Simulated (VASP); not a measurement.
OSZICAR of a VASP run on ZnF2 (rutile):

**OSZICAR**
```
       N       E                     dE             d eps       ncg     rms          rms(c)
DAV:   1     0.604357698144E+03    0.60436E+03   -0.27953E+04  1488   0.228E+03
DAV:   2     0.375627504427E+02   -0.56679E+03   -0.54398E+03  1651   0.561E+02
DAV:   3    -0.388252817822E+02   -0.76388E+02   -0.75533E+02  1754   0.221E+02
DAV:   4    -0.407694132424E+02   -0.19441E+01   -0.19413E+01  1698   0.385E+01
DAV:   5    -0.407899868973E+02   -0.20574E-01   -0.20570E-01  1733   0.374E+00    0.123E+01
DAV:   6    -0.496321160860E+02   -0.88421E+01   -0.12131E+02  1488   0.130E+02    0.102E+01
DAV:   7    -0.499661855277E+02   -0.33407E+00   -0.22840E+00  2156   0.246E+01    0.726E+00
DAV:   8    -0.499174744084E+02    0.48711E-01   -0.83975E+00  2248   0.305E+01    0.420E+00
DAV:   9    -0.494841519290E+02    0.43332E+00   -0.12189E+00  1502   0.990E+00    0.210E+00
DAV:  10    -0.498572163906E+02   -0.37306E+00   -0.72525E-01  1488   0.812E+00    0.471E-01
DAV:  11    -0.499144869181E+02   -0.57271E-01   -0.20164E-01  1802   0.551E+00    0.814E-01
DAV:  12    -0.499151496365E+02   -0.66272E-03   -0.24561E-02  1823   0.154E+00    0.340E-01
DAV:  13    -0.498929271407E+02    0.22222E-01   -0.27063E-02  1544   0.139E+00    0.197E-01
DAV:  14    -0.499189181921E+02   -0.25991E-01   -0.46728E-03  1756   0.934E-01    0.170E-01
DAV:  15    -0.499178611129E+02    0.10571E-02   -0.41376E-04  1822   0.216E-01    0.121E-01
DAV:  16    -0.499196062475E+02   -0.17451E-02   -0.13323E-03  1695   0.408E-01    0.169E-02
DAV:  17    -0.499196409507E+02   -0.34703E-04   -0.44235E-05  1904   0.899E-02    0.680E-03
DAV:  18    -0.499196533618E+02   -0.12411E-04   -0.19092E-05  1544   0.391E-02    0.559E-03
DAV:  19    -0.499196567558E+02   -0.33940E-05   -0.36558E-06  1663   0.169E-02    0.101E-03
DAV:  20    -0.499196576511E+02   -0.89532E-06   -0.73278E-07  1712   0.101E-02    0.133E-03
DAV:  21    -0.499196574919E+02    0.15924E-06   -0.93995E-08  1038   0.287E-03    0.665E-04
DAV:  22    -0.499196575347E+02   -0.42774E-07   -0.37395E-08   877   0.218E-03
   1 F= -.49919658E+02 E0= -.49919658E+02  d E =-.499197E+02
       N       E                     dE             d eps       ncg     rms          rms(c)
DAV:   1    -0.499220843724E+02   -0.24269E-02   -0.96239E-01  1488   0.763E+00    0.538E-01
DAV:   2    -0.499236322026E+02   -0.15478E-02   -0.48724E-02  1747   0.193E+00    0.310E-01
DAV:   3    -0.499226331794E+02    0.99902E-03   -0.16684E-03  1999   0.478E-01    0.111E-01
DAV:   4    -0.499224636218E+02    0.16956E-03   -0.68810E-04  2118   0.334E-01    0.120E-02
DAV:   5    -0.499226388710E+02   -0.17525E-03   -0.48040E-04  1523   0.221E-01    0.146E-02
DAV:   6    -0.499228880737E+02   -0.24920E-03   -0.46407E-05  1642   0.628E-02    0.657E-03
DAV:   7    -0.499228968746E+02   -0.88009E-05   -0.66227E-06  1720   0.286E-02    0.214E-03
DAV:   8    -0.499228995177E+02   -0.26431E-05   -0.63914E-06  1594   0.231E-02    0.166E-03
DAV:   9    -0.499228994371E+02    0.80555E-07   -0.19920E-07  1129   0.441E-03
   2 F= -.49922899E+02 E0= -.49922899E+02  d E =-.324190E-02
       N       E                     dE             d eps       ncg     rms          rms(c)
DAV:   1    -0.499203653516E+02    0.25342E-02   -0.71574E+00  1488   0.208E+01    0.148E+00
DAV:   2    -0.499316586763E+02   -0.11293E-01   -0.36221E-01  1754   0.536E+00    0.846E-01
DAV:   3    -0.499243035518E+02    0.73551E-02   -0.12727E-02  2066   0.145E+00    0.311E-01
DAV:   4    -0.499231279557E+02    0.11756E-02   -0.50327E-03  2143   0.968E-01    0.358E-02
DAV:   5    -0.499243762065E+02   -0.12483E-02   -0.33447E-03  1509   0.580E-01    0.391E-02
DAV:   6    -0.499261093880E+02   -0.17332E-02   -0.25164E-04  1670   0.147E-01    0.234E-02
DAV:   7    -0.499259620658E+02    0.14732E-03   -0.29702E-05  2031   0.671E-02    0.138E-02
DAV:   8    -0.499262877292E+02   -0.32566E-03   -0.17115E-04  1629   0.128E-01    0.617E-03
DAV:   9    -0.499262834486E+02    0.42806E-05   -0.43220E-06  1684   0.197E-02    0.518E-03
DAV:  10    -0.499262842640E+02   -0.81543E-06   -0.52854E-07  1593   0.641E-03    0.413E-03
DAV:  11    -0.499262915316E+02   -0.72676E-05   -0.90410E-06  1558   0.253E-02    0.186E-03
DAV:  12    -0.499262916546E+02   -0.12303E-06   -0.17548E-07  1277   0.379E-03    0.146E-03
DAV:  13    -0.499262916221E+02    0.32507E-07   -0.11983E-08   765   0.130E-03
   3 F= -.49926292E+02 E0= -.49926292E+02  d E =-.663409E-02
       N       E                     dE             d eps       ncg     rms          rms(c)
DAV:   1    -0.499262758678E+02    0.15787E-04   -0.65996E-02  1488   0.200E+00    0.142E-01
DAV:   2    -0.499263767153E+02   -0.10085E-03   -0.33690E-03  1754   0.504E-01    0.820E-02
DAV:   3    -0.499263066358E+02    0.70079E-04   -0.11240E-04  2007   0.119E-01    0.289E-02
DAV:   4    -0.499262944725E+02    0.12163E-04   -0.48852E-05  2047   0.867E-02    0.308E-03
DAV:   5    -0.499263073045E+02   -0.12832E-04   -0.33450E-05  1502   0.584E-02    0.388E-03
DAV:   6    -0.499263242167E+02   -0.16912E-04   -0.45283E-06  1619   0.195E-02    0.128E-03
DAV:   7    -0.499263245870E+02   -0.37027E-06   -0.48501E-07  1695   0.683E-03    0.434E-04
DAV:   8    -0.499263245118E+02    0.75167E-07   -0.18954E-07   978   0.395E-03
   4 F= -.49926325E+02 E0= -.49926325E+02  d E =-.666698E-02
```

**Question.** Which electronic solver shows in the log?

**Answer.** It is blocked Davidson (ALGO = Normal, or the opening steps of other solvers). The INCAR had ALGO = Normal.

**Question.** Can the final energy be trusted as converged?

**Answer.** The run converged. It stopped with EDIFF = 1E-7, NELM = 100, NSW = 30 and EDIFFG = -0.01 after 4 ionic steps (TPSS meta-GGA, plane waves, VASP's PBE PAW potentials (set 64)).

The compound is ZnF2 in the rutile structure. This cell is one point of a volume scan, at 1.06 of the reference volume. Symmetry was kept, so distortions that lower it aren't found.
